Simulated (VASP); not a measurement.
# CdS in VASP: single point with PBE

Aim: the single point of CdS with PBE.

Program: VASP 6.6.1. These are calculated values, not measurements. Logs are shortened: lines on timing, memory, paths and dates and some standing lists are left out, and cuts for length are marked.

## Step 1: The cell of the first run

The cell holds a slab with vacuum, 24 atoms: a = 4.140 Å, b = 6.720 Å, c = 37.122 Å, α = 90.00°, β = 90.00°, γ = 90.00°.

## Step 2: Single point, PBE

INCAR

```
SYSTEM = CdS
PREC     = Accurate       ! precision mode
ENCUT    = 520            ! plane-wave cutoff, eV
EDIFF    = 1E-6           ! SCF threshold, eV
ISMEAR   = 0              ! smearing method
SIGMA    = 0.01           ! smearing width, eV
LREAL    = Auto         
LASPH    = .TRUE.         ! aspherical terms in the spheres
NELM     = 100            ! most SCF steps
ALGO     = Normal         ! electronic algorithm
ISIF     = 2              ! what is computed and relaxed
LWAVE    = .FALSE.        ! write WAVECAR
LCHARG   = .FALSE.        ! write CHGCAR
LDIPOL   = .TRUE.       
IDIPOL   = 3            
DIPOL    = 0.5 0.5 0.500
GGA      = PE             ! functional
NBANDS   = 126            ! bands
KPAR     = 4
```

KPOINTS

```
regular mesh
0
G
  6 4 1
  0 0 0
```

POSCAR

```
CdS
1.0
    4.1400000000      0.0000000000      0.0000000000
    0.0000000000      6.7200000000      0.0000000000
    0.0000000000      0.0000000000     37.1218409156
Cd S
12 12
Direct
    0.0000000000      0.0516420721      0.2499451510
    0.5000000000      0.4881883481      0.2636177244
    0.5000000000     -0.0049533145      0.3365831697
    0.0000000000      0.4887581314      0.3659201799
    0.0000000000     -0.0075930150      0.4347336673
    0.5000000000      0.4912237994      0.4659903062
    0.5000000000     -0.0087762024      0.5340096941
    0.0000000000      0.4924069817      0.5652663329
    0.0000000000     -0.0112418721      0.6340798201
    0.5000000000      0.4950466823      0.6634168306
    0.5000000000     -0.0118116563      0.7363822759
    0.0000000000      0.5516420685      0.7500548494
    0.0000000000      0.3925113572      0.2285794835
    0.5000000000      0.8733003680      0.2703460867
    0.5000000000      0.3744361996      0.3314013314
    0.0000000000      0.8704227074      0.3693404745
    0.0000000000      0.3723631549      0.4319106035
    0.5000000000      0.8717002114      0.4684513625
    0.5000000000      0.3717002091      0.5315486368
    0.0000000000      0.8723631499      0.5680893957
    0.0000000000      0.3704227031      0.6306595255
    0.5000000000      0.8744361980      0.6685986687
    0.5000000000      0.3733003645      0.7296539132
    0.0000000000      0.8925113535      0.7714205167
```

Potentials or basis: VASP PAW PBE potentials, release 64 (Cd, S).

Started as:

```bash
$ cat potpaw_PBE.64/Cd/POTCAR potpaw_PBE.64/S/POTCAR > POTCAR
$ mpirun -np 4 vasp_std > vasp.out
```

OUTCAR:

```text
SYSTEM = CdS
   PREC = Accurate
   ENCUT = 520
   EDIFF = 1E-6
   ISMEAR = 0
   LREAL = Auto
   LASPH = .TRUE.
   NELM = 100
   ISIF = 2
   GGA = PE

 ion  position               nearest neighbor table
   1  0.000  0.052  0.250-  13 2.42  14 2.51  14 2.51   2 3.63   2 3.63
   2  0.500  0.488  0.264-  13 2.53  13 2.53  14 2.60  15 2.63   1 3.63   1 3.63
   3  0.500  0.995  0.337-  16 2.54  16 2.54  15 2.56  14 2.59
   4  0.000  0.489  0.366-  15 2.55  15 2.55  16 2.57  17 2.57
   5  0.000  0.992  0.435-  18 2.55  18 2.55  17 2.56  16 2.56
   6  0.500  0.491  0.466-  17 2.55  17 2.55  18 2.56  19 2.56
   7  0.500  0.991  0.534-  20 2.55  20 2.55  19 2.56  18 2.56
   8  0.000  0.492  0.565-  19 2.55  19 2.55  20 2.56  21 2.56
   9  0.000  0.989  0.634-  22 2.55  22 2.55  21 2.57  20 2.57
  10  0.500  0.495  0.663-  21 2.54  21 2.54  22 2.56  23 2.59
  11  0.500  0.988  0.736-  24 2.53  24 2.53  23 2.60  22 2.63  12 3.63  12 3.63
  12  0.000  0.552  0.750-  24 2.42  23 2.51  23 2.51  11 3.63  11 3.63
  13  0.000  0.393  0.229-   1 2.42   2 2.53   2 2.53
  14  0.500  0.873  0.270-   1 2.51   1 2.51   3 2.59   2 2.60
  15  0.500  0.374  0.331-   4 2.55   4 2.55   3 2.56   2 2.63
  16  0.000  0.870  0.369-   3 2.54   3 2.54   5 2.56   4 2.57
  17  0.000  0.372  0.432-   6 2.55   6 2.55   5 2.56   4 2.57
  18  0.500  0.872  0.468-   5 2.55   5 2.55   6 2.56   7 2.56
  19  0.500  0.372  0.532-   8 2.55   8 2.55   7 2.56   6 2.56
  20  0.000  0.872  0.568-   7 2.55   7 2.55   8 2.56   9 2.57
  21  0.000  0.370  0.631-  10 2.54  10 2.54   8 2.56   9 2.57
  22  0.500  0.874  0.669-   9 2.55   9 2.55  10 2.56  11 2.63
  23  0.500  0.373  0.730-  12 2.51  12 2.51  10 2.59  11 2.60
  24  0.000  0.893  0.771-  12 2.42  11 2.53  11 2.53

  LATTYP: Found a simple orthorhombic cell.
 ALAT       =     4.1400000000
 B/A-ratio  =     1.6231884058
 C/A-ratio  =     8.9666282405

  Lattice vectors:

 A1 = (   4.1400000000,   0.0000000000,   0.0000000000)
 A2 = (   0.0000000000,   6.7200000000,   0.0000000000)
 A3 = (   0.0000000000,   0.0000000000,  37.1218409156)

Analysis of symmetry for initial positions (statically):
=====================================================================
 Subroutine PRICEL returns:
 Original cell was already a primitive cell.

 Routine SETGRP: Setting up the symmetry group for a
 simple orthorhombic supercell.

 Subroutine GETGRP returns: Found  4 space group operations
 (whereof  2 operations were pure point group operations)
 out of a pool of  8 trial point group operations.

The static configuration has the point symmetry C_1h.
 The point group associated with its full space group is C_2v.

Analysis of symmetry for dynamics (positions and initial velocities):
=====================================================================
 Subroutine PRICEL returns:
 Original cell was already a primitive cell.

 Routine SETGRP: Setting up the symmetry group for a
 simple orthorhombic supercell.

 Subroutine GETGRP returns: Found  4 space group operations
 (whereof  2 operations were pure point group operations)
 out of a pool of  8 trial point group operations.

The dynamic configuration has the point symmetry C_1h.
 The point group associated with its full space group is C_2v.

 Subroutine INISYM returns: Found  4 space group operations
 (whereof  2 operations are pure point group operations),
 and found     1 'primitive' translations

----------------------------------------------------------------------------------------

                                     Primitive cell

  volume of cell :    1032.7593

  direct lattice vectors                    reciprocal lattice vectors
     4.140000000  0.000000000  0.000000000     0.241545894  0.000000000  0.000000000
     0.000000000  6.720000000  0.000000000     0.000000000  0.148809524  0.000000000
     0.000000000  0.000000000 37.121840916     0.000000000  0.000000000  0.026938319

  length of vectors
     4.140000000  6.720000000 37.121840916     0.241545894  0.148809524  0.026938319

  position of ions in fractional coordinates (direct lattice)
     0.000000000  0.051642072  0.249945151
     0.500000000  0.488188348  0.263617724
     0.500000000  0.995046685  0.336583170
     0.000000000  0.488758131  0.365920180
     0.000000000  0.992406985  0.434733667
     0.500000000  0.491223799  0.465990306
[... 16 lines left out ...]
     0.500000000  0.373300364  0.729653913
     0.000000000  0.892511353  0.771420517

  ion indices of the primitive-cell ions
   primitive index   ion index
                 1           1
                 2           2
                 3           3
                 4           4
                 5           5
                 6           6
[... 16 lines left out ...]
                23          23
                24          24

----------------------------------------------------------------------------------------

 KPOINTS: regular mesh

Automatic generation of k-mesh.
 Grid dimensions read from file:
 generate k-points for:    6    4    1

 Generating k-lattice:

  Cartesian coordinates                     Fractional coordinates (reciprocal lattice)
     0.040257649  0.000000000  0.000000000     0.166666667  0.000000000  0.000000000
     0.000000000  0.037202381  0.000000000     0.000000000  0.250000000  0.000000000
     0.000000000  0.000000000  0.026938319     0.000000000  0.000000000  1.000000000

  Length of vectors
     0.040257649  0.037202381  0.026938319

  Shift w.r.t. Gamma in fractional coordinates (k-lattice)
     0.000000000  0.000000000  0.000000000

 Subroutine IBZKPT returns following result:
 ===========================================

 Found     12 irreducible k-points:

 Following reciprocal coordinates:
            Coordinates               Weight
  0.000000  0.000000  0.000000      1.000000
  0.166667  0.000000  0.000000      2.000000
  0.333333  0.000000  0.000000      2.000000
  0.500000  0.000000  0.000000      1.000000
  0.000000  0.250000  0.000000      2.000000
  0.166667  0.250000  0.000000      4.000000
  0.333333  0.250000  0.000000      4.000000
  0.500000  0.250000  0.000000      2.000000
  0.000000  0.500000  0.000000      1.000000
  0.166667  0.500000  0.000000      2.000000
  0.333333  0.500000  0.000000      2.000000
  0.500000  0.500000  0.000000      1.000000
   k-points           NKPTS =     12   k-points in BZ     NKDIM =     12   number of bands    NBANDS=    126
   number of dos      NEDOS =    301   number of ions     NIONS =     24
   total plane-waves  NPLWV = 448000
   dimension x,y,z NGX =    32 NGY =   50 NGZ =  280
   dimension x,y,z NGXF=    64 NGYF=  100 NGZF=  560
   ions per type =              12  12
   NGX,Y,Z   is equivalent  to a cutoff of  12.85, 12.37, 12.54 a.u.
   NGXF,Y,Z  is equivalent  to a cutoff of  25.70, 24.74, 25.08 a.u.
 SYSTEM =  CdS
   PREC   = accura    normal or accurate (medium, high low for compatibility)
   ISTART =      0    job   : 0-new  1-cont  2-samecut
   ICHARG =      2    charge: 1-file 2-atom 10-const
   ISPIN  =      1    spin polarized calculation?
   LNONCOLLINEAR =      F non collinear calculations
   LSORBIT =      F    spin-orbit coupling
   LASPH  =      T    aspherical Exc in radial PAW
   ENCUT  =  520.0 eV  38.22 Ry    6.18 a.u.   7.70 12.49 69.02*2*pi/ulx,y,z
   NELM   =    100;   NELMIN=  2; NELMDL= -5     # of ELM steps
   EDIFF  = 0.1E-05   stopping-criterion for ELM
   LREAL  =      T    real-space projection
   EDIFFG = 0.1E-04   stopping-criterion for IOM
   NSW    =      0    number of steps for IOM
   IBRION =     -1    ionic relax: 0-MD 1-quasi-New 2-CG
   NFREE  =      0    steps in history (QN), initial steepest desc. (CG)
   ISIF   =      2    stress and relaxation
   ISYM   =      2    0-nonsym 1-usesym 2-fastsym
   POTIM  = 0.5000    time-step for ionic-motion
   TEBEG  =    0.0;   TEEND  =   0.0 temperature during run
   PSTRESS=    0.0 pullay stress
   NELECT =     216.0000    total number of electrons
   NUPDOWN=      -1.0000    fix difference up-down
   EMIN   =  10.00;   EMAX   =-10.00  energy-range for DOS
   EFERMI =   0.00;   METHOD = LEGACY
   ISMEAR =     0;   SIGMA  =   0.01  broadening in eV -4-tet -1-fermi 0-gaus
   EFERMI_NEDOS =   21; number of points for ismear=-14 and -15
   IALGO  =     38    algorithm
   IMIX   =      4    mixing-type and parameters
     AMIX     =   0.40;   BMIX     =  1.00
     AMIX_MAG =   1.60;   BMIX_MAG =  1.00
  volume/ion in A,a.u.               =      43.03       290.39
  Fermi-wavevector in a.u.,A,eV,Ry     =   0.971762  1.836363 12.848260  0.944320
  Thomas-Fermi vector in A             =   2.102005
   LORBIT       =      0    0 simple, 1 ext, 2 COOP (PROOUT), +10 PAW based schemes
   GGA     = PE    functional components
   LHFCALC =     F    Hartree Fock is set to
   AEXX    =    0.0000 exact exchange contribution
   IVDW    =     0    specifies the selected vdW correction
   LEPSILON=     F    determine dielectric tensor
   LRPA    =     F    only Hartree local field effects (RPA)
 non-spin polarized calculation
 Gauss-broadening in eV      SIGMA  =   0.01
  energy-cutoff  :      520.00
  volume of cell :     1032.76
 maximum number of plane-waves:     27873
 NGX is ok and might be reduce to    32
   NGX = 15   NGY = 25   NGZ =139

 dipolmoment           0.000000      0.000000     -0.000000 electrons x Angstroem

 number of electron     215.9999986 magnetization

 dipolmoment           0.000000      0.000000      0.000001 electrons x Angstroem

 Free energy of the ion-electron system (eV)
  ---------------------------------------------------
  ext. energy  EPLUGINS =         0.00000000
  ---------------------------------------------------
  free energy    TOTEN  =       -72.57719305 eV

  energy without entropy =      -72.57719305  energy(sigma->0) =      -72.57719305

 E-fermi :  -1.6567     XC(G=0):  -5.6543

 val. band max:       -1.7086884370   @ k =   0.0000   0.0000   0.0000
 cond. band min:      -0.4504861369   @ k =   0.0000   0.0000   0.0000
 fundamental gap:      1.2582023001
 Fermi energy:        -1.6566607112

 k-point     1 :       0.0000    0.0000    0.0000
  band No.  band energies     occupation
      1     -13.9813      2.00000
      2     -13.9526      2.00000
      3     -13.8852      2.00000
      4     -13.7901      2.00000
      5     -13.6862      2.00000
      6     -13.6113      2.00000
[... 112 lines left out ...]
    119       2.1617      0.00000
    120       2.1976      0.00000

 k-point     2 :       0.1667    0.0000    0.0000
  band No.  band energies     occupation
      1     -13.9172      2.00000
      2     -13.8948      2.00000
      3     -13.8334      2.00000
      4     -13.7466      2.00000
      5     -13.6503      2.00000
      6     -13.5771      2.00000
[... 1226 lines left out ...]
      3     -13.5514      2.00000
      4     -13.5514      2.00000
      5     -13.5209      2.00000
      6     -13.5209      2.00000
[... 112 lines left out ...]
    119       2.4274      0.00000
    120       2.4274      0.00000
 [bands above 120 left out]

------------------------ aborting loop because EDIFF is reached ----------------------------------------

 vacuum level on the upper side and lower side of the slab       (xc-potential included)        -0.134        -0.134

  FORCE on cell =-STRESS in cart. coord.  units (eV):
  Direction    XX          YY          ZZ          XY          YZ          ZX
  --------------------------------------------------------------------------------------
  -------------------------------------------------------------------------------------
  Total        4.2125087      6.0141684      0.9767411      0.0000000      0.0000000      0.0000000
  in kB        6.5351006      9.3301160      1.5152732      0.0000000      0.0000000      0.0000000
  external PRESSURE =       5.7934966 kB  Pullay stress =       0.0000000 kB

 VOLUME and BASIS-vectors are now :
 -----------------------------------------------------------------------------
  energy-cutoff  :      520.00
  volume of cell :     1032.76
      direct lattice vectors                 reciprocal lattice vectors
     4.140000000  0.000000000  0.000000000     0.241545894  0.000000000  0.000000000
     0.000000000  6.720000000  0.000000000     0.000000000  0.148809524  0.000000000
     0.000000000  0.000000000 37.121840916     0.000000000  0.000000000  0.026938319

 POSITION                                       TOTAL-FORCE (eV/Angst)
 -----------------------------------------------------------------------------------
      0.00000      0.34703      9.27842         0.000000     -0.007565     -0.004935
      2.07000      3.28063      9.78598         0.000000     -0.007523      0.005701
      2.07000      6.68671     12.49459         0.000000      0.000572     -0.002487
      0.00000      3.28445     13.58363         0.000000     -0.003431      0.001506
      0.00000      6.66897     16.13811         0.000000     -0.001304      0.000071
      2.07000      3.30102     17.29842         0.000000     -0.000358      0.000686
[... 16 lines left out ...]
      2.07000      2.50858     27.08610         0.000000     -0.017701      0.000474
      0.00000      5.99768     28.63655         0.000000      0.029372      0.048317
 -----------------------------------------------------------------------------------
    total drift:                                0.000000      0.015027      0.000146

  FREE ENERGIE OF THE ION-ELECTRON SYSTEM (eV)
  ---------------------------------------------------
  free  energy   TOTEN  =       -72.5771930505 eV

  energy  without entropy=      -72.5771930505  energy(sigma->0) =      -72.57719305

 vacuum level on the upper side and lower side of the slab         4.076         4.076
```

Run time: 14 min. Hardware: 4 MPI ranks of Intel Xeon Platinum 8259CL at 2.50GHz (Skylake/Cascade Lake), shared host; peak memory 1.5 GiB.

Results:

```
Free energy            : -72.5772 eV
Largest force          : 0.057 eV/Å
Band gap on the k mesh : 1.26 eV
```

Forces on the atoms (eV/Å):
```
Cd   0.000 -0.008 -0.005
Cd   0.000 -0.008  0.006
Cd   0.000  0.001 -0.002
Cd   0.000 -0.003  0.002
Cd   0.000 -0.001  0.000
Cd   0.000  0.000  0.001
Cd   0.000  0.000 -0.001
Cd   0.000 -0.001  0.000
Cd   0.000 -0.003 -0.002
Cd   0.000  0.001  0.002
Cd   0.000 -0.008 -0.006
Cd   0.000 -0.008  0.005
S    0.000  0.029 -0.048
S    0.000 -0.018  0.000
S    0.000  0.006 -0.009
S    0.000 -0.003  0.003
S    0.000  0.003 -0.005
S    0.000  0.002  0.004
S    0.000  0.002 -0.004
S    0.000  0.003  0.005
S    0.000 -0.003 -0.003
S    0.000  0.006  0.009
S    0.000 -0.018  0.000
S    0.000  0.029  0.048
```

Levels at points of the mesh, in eV from the valence-band top:
```csv
k point,band 106,band 107,band 108,band 109,band 110,band 111
"(0.00, 0.00, 0.00)",-0.16,-0.02,0.00,1.26,1.72,2.26
"(0.50, 0.00, 0.00)",-0.92,-0.84,-0.80,3.47,3.48,3.54
"(0.00, 0.50, 0.00)",-0.43,-0.32,-0.32,2.74,2.74,2.98
"(0.50, 0.50, 0.00)",-1.16,-0.98,-0.98,3.37,3.37,3.51
```
